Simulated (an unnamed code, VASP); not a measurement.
**SnPtSe2S2 (1T-SnSSe under 1T-PtSSe, AC): VASP beside the unnamed code**

Aim: how closely do two programs agree when they are given the same cell, functional and k mesh? The cell is taken from a series of runs on this material, whose earlier steps may have relaxed, scaled, displaced or heated it; both programs get it as it stands.

Main program and level: unnamed code; plane waves, with VASP 6.6.1 beside it; PBE with D3(BJ).

### Step 1. Starting point

The cell holds 6 atoms: 2 Se, 1 Sn, 2 S and 1 Pt. Cell: a = 3.681 Å, b = 3.681 Å, c = 27.237 Å, α = 90.0°, β = 90.0°, γ = 120.0°. Vacuum lies along c.

Coordinates:

```xyz
6
Lattice="3.6809 0.0000 0.0000 -1.8404 3.1878 0.0000 0.0000 0.0000 27.2368" Properties=species:S:1:pos:R:3
Se    1.8404    1.0626    9.0000
Se    0.0000    2.1252   15.7339
Sn    0.0000    0.0000   10.6420
S     0.0000    2.1252   12.1276
S     0.0000    0.0000   18.2368
Pt    1.8404    1.0626   17.0483
```

### Step 2. VASP: single point, PBE with D3(BJ)

With cell and atoms fixed, the geometry can't cause a difference; cores, projectors, grids and the points listed under the comparison can.

Lines of VASP's logs that name or quote its potential files are left out.

File INCAR:

```
SYSTEM = SnPtSe2S2
PREC = Accurate
ENCUT = 400
EDIFF = 1E-06
NELM = 120
ISMEAR = -1
SIGMA = 0.02585
LREAL = .FALSE.
ALGO = Normal
GGA = PE
IVDW = 12
NBANDS = 30
LASPH = .TRUE.
LORBIT = 11
LWAVE = .FALSE.
LCHARG = .FALSE.
ISIF = 2
LDIPOL = .TRUE.
IDIPOL = 3
DIPOL = 0.5 0.5 0.508
LVHAR = .TRUE.
GGA_COMPAT = .FALSE.
EFERMI = MIDGAP
NELMDL = -8
KPAR = 2
```

File POSCAR:

```
SnPtSe2S2
1.0
    3.6808980566      0.0000000000      0.0000000000
   -1.8404490283      3.1877512257      0.0000000000
    0.0000000000      0.0000000000     27.2368411038
Se Sn S Pt
2 1 2 1
Direct
    0.6666666667      0.3333333333      0.3304347948
    0.3333333333      0.6666666667      0.5776684924
    0.0000000000      0.0000000000      0.3907196480
    0.3333333333      0.6666666667      0.4452658982
    0.0000000000      0.0000000000      0.6695652052
    0.6666666667      0.3333333333      0.6259278779
```

File KPOINTS:

```
Automatic mesh
0
Gamma
12 12 1
0 0 0
```

Potentials, in the order of the species: Se, Sn_d, S and Pt (PBE family, release 64).

The run is started by

```bash
> mpirun -np 2 vasp_std
```

Numbers of over 12 decimals in the logs are rounded to 6 here.

What it wrote:

```text
[banner, memory and clock lines left out]
running    2 mpi-ranks, on    1 nodes
 distrk:  each k-point on    1 cores,    2 groups
 distr:  one band on    1 cores,    1 groups

 POSCAR found type information on POSCAR SeSnS Pt
 POSCAR found :  4 types and       6 ions
 LDA part: xc-table for (Slater+PW92), standard interpolation
 POSCAR, INCAR and KPOINTS ok, starting setup
 FFT: planning ... GRIDC
 FFT: planning ... GRID_SOFT
 FFT: planning ... GRID
 WAVECAR not read
 entering main loop
       N       E                     dE             d eps       ncg     rms          rms(c)
DAV:   1     0.358011473534E+03    0.35801E+03   -0.17467E+04  1276   0.114E+03
DAV:   2     0.139325270140E+02   -0.34408E+03   -0.33173E+03  1412   0.264E+02
DAV:   3    -0.270168153286E+02   -0.40949E+02   -0.39988E+02  1376   0.110E+02
DAV:   4    -0.286973098341E+02   -0.16805E+01   -0.16623E+01  1426   0.247E+01
DAV:   5    -0.287606742552E+02   -0.63364E-01   -0.63309E-01  1596   0.457E+00
DAV:   6    -0.287624139285E+02   -0.17397E-02   -0.17394E-02  1560   0.729E-01
DAV:   7    -0.287624733506E+02   -0.59422E-04   -0.59416E-04  1716   0.119E-01
DAV:   8    -0.287624742428E+02   -0.89226E-06   -0.89213E-06  1462   0.139E-02    0.159E+01
DAV:   9    -0.274841875717E+02    0.12783E+01   -0.69187E+00  1152   0.200E+01    0.103E+01
DAV:  10    -0.273029167552E+02    0.18127E+00   -0.20585E+00  1170   0.103E+01    0.455E+00
DAV:  11    -0.272411165149E+02    0.61800E-01   -0.19109E-01  1362   0.309E+00    0.116E+00
DAV:  12    -0.272320743491E+02    0.90422E-02   -0.62806E-02  1350   0.169E+00    0.328E-01
DAV:  13    -0.272321211453E+02   -0.46796E-04   -0.84692E-03  1364   0.535E-01    0.226E-01
DAV:  14    -0.272321634828E+02   -0.42338E-04   -0.90197E-04  1410   0.221E-01    0.137E-01
[...]
DAV:  20    -0.272323006101E+02   -0.21741E-04   -0.18169E-06  1064   0.511E-03    0.246E-03
DAV:  21    -0.272323365161E+02   -0.35906E-04   -0.43254E-06  1144   0.578E-03    0.200E-03
DAV:  22    -0.272323473694E+02   -0.10853E-04   -0.40643E-07   954   0.261E-03    0.119E-03
DAV:  23    -0.272323636995E+02   -0.16330E-04   -0.17801E-06  1010   0.347E-03    0.112E-03
DAV:  24    -0.272323658852E+02   -0.21857E-05   -0.60281E-08   906   0.122E-03    0.604E-04
DAV:  25    -0.272323718626E+02   -0.59774E-05   -0.13882E-07   822   0.148E-03    0.388E-04
DAV:  26    -0.272323733361E+02   -0.14735E-05   -0.83924E-08   852   0.858E-04    0.371E-04
DAV:  27    -0.272323740915E+02   -0.75544E-06   -0.26729E-08   828   0.639E-04
   1 F= -.29025055E+02 E0= -.29024976E+02  d E =-.156982E-03
```

Hardware: 2 MPI ranks of Intel Xeon Platinum 8375C at 2.90GHz (Ice Lake), shared host.

From OUTCAR (step 2):

```text
ion  position               nearest neighbor table
   1  0.667  0.333  0.330-   3 2.69   3 2.69   3 2.69
   2  0.333  0.667  0.578-   6 2.50   6 2.50   6 2.50
   3  0.000  0.000  0.391-   4 2.59   4 2.59   4 2.59   1 2.69   1 2.69   1 2.69
   4  0.333  0.667  0.445-   3 2.59   3 2.59   3 2.59
   5  0.000  0.000  0.670-   6 2.43   6 2.43   6 2.43
   6  0.667  0.333  0.626-   5 2.43   5 2.43   5 2.43   2 2.50   2 2.50   2 2.50

  LATTYP: Found a hexagonal cell.
 ALAT       =     3.6808980566
 C/A-ratio  =     7.3995097623

 Subroutine GETGRP returns: Found  6 space group operations
 (whereof  6 operations were pure point group operations)

The static configuration has the point symmetry C_3v.

 Found     19 irreducible k-points:

   k-points           NKPTS =     19   k-points in BZ     NKDIM =     19   number of bands    NBANDS=     30

   dimension x,y,z NGX =    24 NGY =   24 NGZ =  180
   dimension x,y,z NGXF=    48 NGYF=   48 NGZF=  360

   ENCUT  =  400.0 eV  29.40 Ry    5.42 a.u.   6.00  6.00 44.42*2*pi/ulx,y,z

   NELECT =      48.0000    total number of electrons

 k-points in reciprocal lattice and weights: Automatic mesh
   0.00000000  0.00000000  0.00000000       0.007
   0.08333333 -0.00000000  0.00000000       0.042
   0.16666667 -0.00000000  0.00000000       0.042
   0.25000000  0.00000000  0.00000000       0.042
   0.33333333 -0.00000000  0.00000000       0.042
   0.41666667  0.00000000  0.00000000       0.042
   0.50000000  0.00000000  0.00000000       0.021
   0.08333333  0.08333333  0.00000000       0.042
   0.16666667  0.08333333  0.00000000       0.083
[...]
0.33333333  0.25000000  0.00000000       0.083
   0.33333333  0.33333333  0.00000000       0.014

 dipolmoment           0.000000      0.000000      0.068593 electrons x Angstroem

 average (electrostatic) potential at core
       1 -59.2271       2 -59.3793       3-108.6639       4 -92.7215       5 -92.4810
       6 -75.4165

 E-fermi :  -1.0688

 k-point     1 :       0.0000    0.0000    0.0000
  band No.  band energies     occupation
    ...
     20      -1.7553      2.00000
     21      -1.7400      2.00000
     22      -1.7400      2.00000
     23      -1.4700      2.00000
     24      -1.4700      2.00000
     25       0.1286      0.00000
     26       1.6368      0.00000
     27       1.7530      0.00000
     28       1.7530      0.00000
     29       3.1207      0.00000
    ...

 k-point     2 :       0.0833   -0.0000    0.0000
  band No.  band energies     occupation
    ...
     20      -2.2421      2.00000
     21      -1.7713      2.00000
     22      -1.6805      2.00000
     23      -1.4521      2.00000
     24      -1.3441      1.99995
     25       0.4458      0.00000
     26       1.3021      0.00000
     27       1.6395      0.00000
     28       2.0808      0.00000
     29       2.9312      0.00000
    ...

 k-point     3 :       0.1667   -0.0000    0.0000
  band No.  band energies     occupation
    ...
     20      -3.0089      2.00000
     21      -1.8727      2.00000
     22      -1.5177      2.00000
     23      -1.4890      2.00000
     24      -1.2711      1.99920
     25       0.5236      0.00000
     26       0.6452      0.00000
     27       1.4316      0.00000
     28       2.3463      0.00000
     29       3.3827      0.00000
    ...

 Edisp (eV)   -1.79268

  Total      -0.15626    -0.15626    -0.07297     0.00000     0.00000     0.00000
  in kB      -0.78337    -0.78337    -0.36583     0.00000     0.00000     0.00000
  external pressure =       -0.64 kB  Pullay stress =        0.00 kB

  energy-cutoff  :      400.00
  volume of cell :      319.59
      direct lattice vectors                 reciprocal lattice vectors
     3.680898057  0.000000000  0.000000000     0.271672832  0.156850383  0.000000000
    -1.840449028  3.187751226  0.000000000     0.000000000  0.313700766  0.000000000
     0.000000000  0.000000000 27.236841104     0.000000000  0.000000000  0.036714977

 POSITION                                       TOTAL-FORCE (eV/Angst)
 -----------------------------------------------------------------------------------
      1.84045      1.06258      9.00000        -0.000000      0.000000     -0.017273
     -0.00000      2.12517     15.73386         0.000000     -0.000000      0.008332
      0.00000      0.00000     10.64197        -0.000000      0.000000      0.021382
     -0.00000      2.12517     12.12764        -0.000000     -0.000000     -0.005548
      0.00000      0.00000     18.23684        -0.000000      0.000000     -0.024796
      1.84045      1.06258     17.04830        -0.000000      0.000000      0.017905
 -----------------------------------------------------------------------------------
    total drift:                               -0.000001     -0.000001     -0.000476

  FREE ENERGIE OF THE ION-ELECTRON SYSTEM (eV)
  ---------------------------------------------------
  free  energy   TOTEN  =       -29.0250548601 eV

  energy  without entropy=      -29.0248978784  energy(sigma->0) =      -29.02497637

 vacuum level on the upper side and lower side of the slab         5.091         4.032

 total charge
# of ion       s       p       d       tot
------------------------------------------
    1        1.484   2.331   0.029   3.844
    2        1.480   2.256   0.060   3.796
    3        1.038   1.037  10.125  12.200
    4        1.367   2.323   0.000   3.691
    5        1.359   2.253   0.000   3.612
    6        0.675   0.715   7.970   9.360
--------------------------------------------------
tot          7.404  10.915  18.185  36.503

[... 3 further parts left out ...]
```

(Continued in part 2 of 2.)

[Lines on the potential files, build, host, timing and source positions are cut from VASP's logs without a mark.]

[Logs are printed without paths, hosts, clocks, repeated set-up lines and the standing remarks that a program may print on its own settings, such as how far it seeks lower states.]

[Hosts, paths, dates, database ids (printed as entryN), source tags and the programs' standing remarks are cut or masked in the printed files.]

[VASP runs that did not converge can be left out without a line of their own.]
